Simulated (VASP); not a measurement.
All values below come from PBE GGA + U (Dudarev), VASP's PBE PAW potentials (set 64) (plane waves; VASP).

VASP input:

INCAR:
```
! general
SYSTEM     =  ZrFeF6
PREC       =  Accurate
ENCUT      =  520   ! plane-wave cut-off (eV)
LREAL      =  .FALSE.   ! projection in real space or not
LASPH      =  .TRUE.   ! aspherical one-centre terms

! electronic loop
EDIFF      =  1E-6   ! SCF stop (eV)
NELM       =  100   ! most electronic steps
ALGO       =  Normal   ! blocked Davidson
LMAXMIX    =  4   ! l cut-off of mixed one-centre charges

! smearing
ISMEAR     =  0   ! Gaussian
SIGMA      =  0.05   ! width (eV)

! functional
GGA        =  PE

! spin
ISPIN      =  2   ! spin-polarised

! DFT+U
LDAU       =  .TRUE.
LDAUTYPE   =  2   ! Dudarev
LDAUL      =  -1 2 -1
LDAUU      =  0 5.3 0
LDAUJ      =  0 0 0
LDAUPRINT  =  1

! ions
IBRION     =  2   ! conjugate gradients
NSW        =  60   ! most ionic steps
ISIF       =  3
EDIFFG     =  -0.02   ! ionic stop

! output
LWAVE      =  .FALSE.
LCHARG     =  .FALSE.
LORBIT     =  10
```

### KPOINTS
```
Automatic mesh
0
Gamma
4 4 4
0 0 0
```

POSCAR:
```
ZrFeF6
1
    2.8752837058     1.6599697921     4.6465018862
   -2.8752180367     1.6600835344     4.6465018862
   -0.0000656691    -3.3200533265     4.6465018862
Zr Fe F
1 1 6
Direct
  0.5000000000   0.5000000000   0.5000000000
  0.0000000000   0.0000000000   0.0000000000
  0.6845132911   0.2588434489   0.8091284531
  0.3154867089   0.7411565511   0.1908715469
  0.8091284531   0.6845132911   0.2588434489
  0.1908715469   0.3154867089   0.7411565511
  0.2588434489   0.8091284531   0.6845132911
  0.7411565511   0.1908715469   0.3154867089
```

POTCAR, in this order: Zr_sv Fe F (PBE.64 set). Program: vasp_std. The INCAR's line for the spin-polarised start is left out here.

Output of the run:

OSZICAR:
```
...
DAV:   4    -0.501640779810E+02    0.25009E-03   -0.11067E-03  3440   0.197E-01    0.183E-01
DAV:   5    -0.501640380390E+02    0.39942E-04   -0.11473E-04  3733   0.644E-02    0.111E-01
DAV:   6    -0.501640312633E+02    0.67757E-05   -0.54818E-05  3610   0.537E-02    0.238E-02
DAV:   7    -0.501640313939E+02   -0.13054E-06   -0.65577E-06  2660   0.189E-02
   8 F= -.50164031E+02 E0= -.50155490E+02  d E =-.203878E-02  mag=     4.0000
       N       E                     dE             d eps       ncg     rms          rms(c)
DAV:   1    -0.501666579326E+02   -0.26267E-02   -0.39697E-01  2184   0.424E+00    0.461E-01
DAV:   2    -0.501646551190E+02    0.20028E-02   -0.14901E-02  2733   0.899E-01    0.208E-01
DAV:   3    -0.501642752299E+02    0.37989E-03   -0.93418E-04  2583   0.317E-01    0.175E-01
DAV:   4    -0.501642246692E+02    0.50561E-04   -0.22435E-04  3441   0.882E-02    0.822E-02
DAV:   5    -0.501642154567E+02    0.92125E-05   -0.23771E-05  3724   0.294E-02    0.497E-02
DAV:   6    -0.501642125301E+02    0.29266E-05   -0.11060E-05  3307   0.254E-02    0.113E-02
DAV:   7    -0.501642123130E+02    0.21709E-06   -0.13732E-06  1612   0.919E-03
   9 F= -.50164212E+02 E0= -.50155580E+02  d E =-.221970E-02  mag=     4.0000
       N       E                     dE             d eps       ncg     rms          rms(c)
DAV:   1    -0.501642249403E+02   -0.12410E-04   -0.19029E-03  2184   0.294E-01    0.323E-02
DAV:   2    -0.501642157635E+02    0.91768E-05   -0.72587E-05  2892   0.630E-02    0.154E-02
DAV:   3    -0.501642137836E+02    0.19799E-05   -0.41276E-06  2387   0.216E-02    0.126E-02
DAV:   4    -0.501642135247E+02    0.25883E-06   -0.10273E-06  1796   0.702E-03
  10 F= -.50164214E+02 E0= -.50155587E+02  d E =-.222092E-02  mag=     4.0000
       N       E                     dE             d eps       ncg     rms          rms(c)
DAV:   1    -0.501642856197E+02   -0.71836E-04   -0.17528E-01  2184   0.270E+00    0.199E-01
DAV:   2    -0.501644653559E+02   -0.17974E-03   -0.41182E-03  2562   0.425E-01    0.992E-02
DAV:   3    -0.501644465161E+02    0.18840E-04   -0.89919E-05  2833   0.104E-01    0.489E-02
DAV:   4    -0.501644450005E+02    0.15157E-05   -0.19490E-05  3474   0.283E-02    0.230E-02
DAV:   5    -0.501644460345E+02   -0.10341E-05   -0.14906E-06  1573   0.107E-02    0.628E-03
DAV:   6    -0.501644471984E+02   -0.11639E-05   -0.95424E-07  1552   0.742E-03    0.387E-03
DAV:   7    -0.501644478012E+02   -0.60283E-06   -0.44614E-07  1412   0.627E-03
  11 F= -.50164448E+02 E0= -.50155822E+02  d E =-.234277E-03  mag=     4.0000
       N       E                     dE             d eps       ncg     rms          rms(c)
DAV:   1    -0.501644248244E+02    0.22374E-04   -0.70672E-02  2184   0.172E+00    0.128E-01
DAV:   2    -0.501644974882E+02   -0.72664E-04   -0.16552E-03  2562   0.270E-01    0.640E-02
DAV:   3    -0.501644900382E+02    0.74500E-05   -0.36921E-05  2804   0.663E-02    0.310E-02
DAV:   4    -0.501644896432E+02    0.39501E-06   -0.75535E-06  3203   0.179E-02
  12 F= -.50164490E+02 E0= -.50155865E+02  d E =-.276118E-03  mag=     4.0000
       N       E                     dE             d eps       ncg     rms          rms(c)
DAV:   1    -0.501645674343E+02   -0.77396E-04   -0.19626E-02  2184   0.893E-01    0.345E-02
DAV:   2    -0.501645951839E+02   -0.27750E-04   -0.42040E-04  2268   0.136E-01    0.173E-02
DAV:   3    -0.501645934301E+02    0.17538E-05   -0.80421E-06  2819   0.302E-02    0.112E-02
DAV:   4    -0.501645930171E+02    0.41301E-06   -0.98657E-07  1526   0.102E-02
  13 F= -.50164593E+02 E0= -.50155972E+02  d E =-.103374E-03  mag=     4.0000
       N       E                     dE             d eps       ncg     rms          rms(c)
DAV:   1    -0.501646869014E+02   -0.93471E-04   -0.39970E-02  2184   0.128E+00    0.488E-02
DAV:   2    -0.501647429976E+02   -0.56096E-04   -0.85899E-04  2289   0.194E-01    0.239E-02
DAV:   3    -0.501647390714E+02    0.39262E-05   -0.15558E-05  3003   0.427E-02    0.152E-02
DAV:   4    -0.501647379740E+02    0.10974E-05   -0.19164E-06  1726   0.136E-02    0.779E-03
DAV:   5    -0.501647377122E+02    0.26176E-06   -0.16287E-06  1675   0.999E-03
  14 F= -.50164738E+02 E0= -.50156123E+02  d E =-.248069E-03  mag=     4.0000
       N       E                     dE             d eps       ncg     rms          rms(c)
DAV:   1    -0.501648162276E+02   -0.78254E-04   -0.16040E-01  2184   0.256E+00    0.970E-02
DAV:   2    -0.501650458490E+02   -0.22962E-03   -0.34644E-03  2345   0.389E-01    0.471E-02
DAV:   3    -0.501650300293E+02    0.15820E-04   -0.61908E-05  3011   0.836E-02    0.293E-02
DAV:   4    -0.501650255734E+02    0.44559E-05   -0.95977E-06  3176   0.269E-02    0.153E-02
DAV:   5    -0.501650243977E+02    0.11757E-05   -0.27982E-06  2180   0.138E-02    0.738E-03
DAV:   6    -0.501650243115E+02    0.86166E-07   -0.14373E-06  1376   0.928E-03
  15 F= -.50165024E+02 E0= -.50156424E+02  d E =-.534668E-03  mag=     4.0000
       N       E                     dE             d eps       ncg     rms          rms(c)
DAV:   1    -0.501647556142E+02    0.26878E-03   -0.64200E-01  2184   0.512E+00    0.193E-01
DAV:   2    -0.501656754435E+02   -0.91983E-03   -0.13798E-02  2345   0.775E-01    0.927E-02
DAV:   3    -0.501656101080E+02    0.65335E-04   -0.24928E-04  2980   0.165E-01    0.577E-02
DAV:   4    -0.501655923064E+02    0.17802E-04   -0.38078E-05  3415   0.520E-02    0.307E-02
DAV:   5    -0.501655882639E+02    0.40424E-05   -0.11645E-05  3704   0.263E-02    0.145E-02
DAV:   6    -0.501655882193E+02    0.44593E-07   -0.24822E-06  1935   0.141E-02
  16 F= -.50165588E+02 E0= -.50157017E+02  d E =-.109858E-02  mag=     4.0000
       N       E                     dE             d eps       ncg     rms          rms(c)
DAV:   1    -0.501633415079E+02    0.22468E-02   -0.25679E+00  2184   0.102E+01    0.380E-01
DAV:   2    -0.501670293957E+02   -0.36879E-02   -0.54455E-02  2366   0.154E+00    0.182E-01
DAV:   3    -0.501667608068E+02    0.26859E-03   -0.10160E-03  2980   0.319E-01    0.112E-01
DAV:   4    -0.501666915774E+02    0.69229E-04   -0.14868E-04  3399   0.101E-01    0.619E-02
DAV:   5    -0.501666779937E+02    0.13584E-04   -0.42955E-05  3784   0.505E-02    0.287E-02
DAV:   6    -0.501666794264E+02   -0.14328E-05   -0.11143E-05  3031   0.278E-02    0.101E-02
DAV:   7    -0.501666807418E+02   -0.13153E-05   -0.20369E-06  1771   0.116E-02    0.472E-03
DAV:   8    -0.501666819249E+02   -0.11831E-05   -0.11892E-06  1678   0.711E-03    0.348E-03
DAV:   9    -0.501666827605E+02   -0.83559E-06   -0.23035E-07  1439   0.490E-03
  17 F= -.50166683E+02 E0= -.50158167E+02  d E =-.219312E-02  mag=     4.0000
       N       E                     dE             d eps       ncg     rms          rms(c)
DAV:   1    -0.501550929760E+02    0.11589E-01   -0.10273E+01  2184   0.205E+01    0.738E-01
DAV:   2    -0.501701063639E+02   -0.15013E-01   -0.21373E-01  2394   0.304E+00    0.353E-01
DAV:   3    -0.501689719709E+02    0.11344E-02   -0.43497E-03  2934   0.600E-01    0.211E-01
DAV:   4    -0.501687078743E+02    0.26410E-03   -0.57376E-04  3382   0.195E-01    0.126E-01
DAV:   5    -0.501686653673E+02    0.42507E-04   -0.14509E-04  3769   0.936E-02    0.561E-02
DAV:   6    -0.501686708308E+02   -0.54635E-05   -0.41825E-05  3030   0.544E-02    0.203E-02
DAV:   7    -0.501686759611E+02   -0.51303E-05   -0.11582E-05  2909   0.239E-02    0.859E-03
DAV:   8    -0.501686801086E+02   -0.41475E-05   -0.12911E-06  1600   0.113E-02    0.593E-03
DAV:   9    -0.501686831371E+02   -0.30285E-05   -0.17419E-06  1833   0.859E-03    0.467E-03
DAV:  10    -0.501686867001E+02   -0.35630E-05   -0.14371E-06  1577   0.102E-02    0.363E-03
DAV:  11    -0.501686901370E+02   -0.34369E-05   -0.28537E-06  1767   0.131E-02    0.321E-03
DAV:  12    -0.501686924801E+02   -0.23431E-05   -0.32034E-06  1671   0.146E-02    0.141E-03
DAV:  13    -0.501686932228E+02   -0.74266E-06   -0.16239E-06  1538   0.896E-03
  18 F= -.50168693E+02 E0= -.50160276E+02  d E =-.420358E-02  mag=     4.0000
```

File OUTCAR:
```
------------------------ aborting loop because EDIFF is reached ----------------------------------------
  FORCE on cell =-STRESS in cart. coord.  units (eV):
  Direction    XX          YY          ZZ          XY          YZ          ZX
  --------------------------------------------------------------------------------------
  Total        0.1058145      0.1058145      0.0590881      0.0002597     -0.0000000     -0.0000000
  in kB        1.2671368      1.2671365      0.7075848      0.0031098     -0.0000000     -0.0000000
  external PRESSURE =       1.0806194 kB  Pullay stress =       0.0000000 kB
  volume of cell :      133.79
      direct lattice vectors                 reciprocal lattice vectors
     2.856585569  1.648800813  4.733762781     0.175057990  0.101042247  0.070416146
    -2.856196345  1.649474969  4.733762781    -0.175034137  0.101083561  0.070416146
    -0.000389224 -3.298275781  4.733762781    -0.000023853 -0.202125808  0.070416146
 POSITION                                       TOTAL-FORCE (eV/Angst)
 -----------------------------------------------------------------------------------
      0.00000      0.00000      7.10064        -0.000000      0.000000      0.000000
      0.00000      0.00000      0.00000        -0.000000      0.000000      0.000000
      1.25617     -1.07826      8.27192         0.015139      0.010803      0.005518
     -1.25617      1.07826      5.92937        -0.015139     -0.010803     -0.005518
      0.30571      1.62701      8.27192        -0.016925      0.007709      0.005518
     -0.30571     -1.62701      5.92937         0.016925     -0.007709     -0.005518
     -1.56189     -0.54875      8.27192         0.001786     -0.018512      0.005518
      1.56189      0.54875      5.92937        -0.001786      0.018512     -0.005518
 -----------------------------------------------------------------------------------
    total drift:                               -0.000000      0.000000     -0.000000
  FREE ENERGIE OF THE ION-ELECTRON SYSTEM (eV)
  ---------------------------------------------------
  free  energy   TOTEN  =       -50.1686932228 eV

  energy  without entropy=      -50.1518582559  energy(sigma->0) =      -50.16027574

 total charge

# of ion       s       p       d       tot
------------------------------------------
    1        2.171   6.071   1.283   9.525
    2        0.218   0.285   6.056   6.559
    3        1.737   4.376   0.000   6.113
    4        1.737   4.376   0.000   6.113
    5        1.737   4.376   0.000   6.113
    6        1.737   4.376   0.000   6.113
    7        1.737   4.376   0.000   6.113
    8        1.737   4.376   0.000   6.113
--------------------------------------------------
tot         12.813  32.611   7.338  52.762

 magnetization (x)

# of ion       s       p       d       tot
------------------------------------------
    1        0.002   0.001  -0.007  -0.004
    2        0.015   0.015   3.852   3.882
    3        0.002   0.017   0.000   0.019
    4        0.002   0.017   0.000   0.019
    5        0.002   0.017   0.000   0.019
    6        0.002   0.017   0.000   0.019
    7        0.002   0.017   0.000   0.019
    8        0.002   0.017   0.000   0.019
--------------------------------------------------
tot          0.028   0.119   3.845   3.991

 reached required accuracy - stopping structural energy minimisation
```
(Selected blocks of OUTCAR.)

### CONTCAR
```
ZrFeF6
   1.00000000000000
     2.8565855691437729    1.6488008125722700    4.7337627807011842
    -2.8561963448948395    1.6494749688949077    4.7337627807011842
    -0.0003892242489331   -3.2982757814671775    4.7337627807011842
  Zr              Fe              F
     1     1     6
Direct
     0.5000000000000000    0.5000000000000000    0.5000000000000000
     0.0000000000000000    0.0000000000000000    0.0000000000000000
     0.6934306651326493    0.2536095148560109    0.8003905160274200
     0.3065693348673578    0.7463904851439892    0.1996094839725802
     0.8003905160261937    0.6934306651315804    0.2536095148583059
     0.1996094839738062    0.3065693348684269    0.7463904851416941
     0.2536095148572367    0.8003905160284889    0.6934306651303543
     0.7463904851427633    0.1996094839715112    0.3065693348696529
```

The run has a spin-polarised start. Other spin orders were not tried in this run.

The structure comes from a computed database's ZrFeF6 entry (R-3); how it stands against other phases isn't given here. This run relaxes it, but stops as soon as the forces pass the 0.02 eV/Å threshold: the energy was still falling by more at each step (2 meV in the last) and the cell was still changing, so the final cell isn't a well-converged minimum. Symmetry was kept, so distortions that lower it aren't found. The entropy term of 17 meV shows partly filled levels at the Fermi level. High-spin Fe²⁺ (d⁶) can instead localise its one minority-spin d electron in a single orbital, which may give a lower, insulating state; that wasn't tried here. The start is the result of an earlier pass.
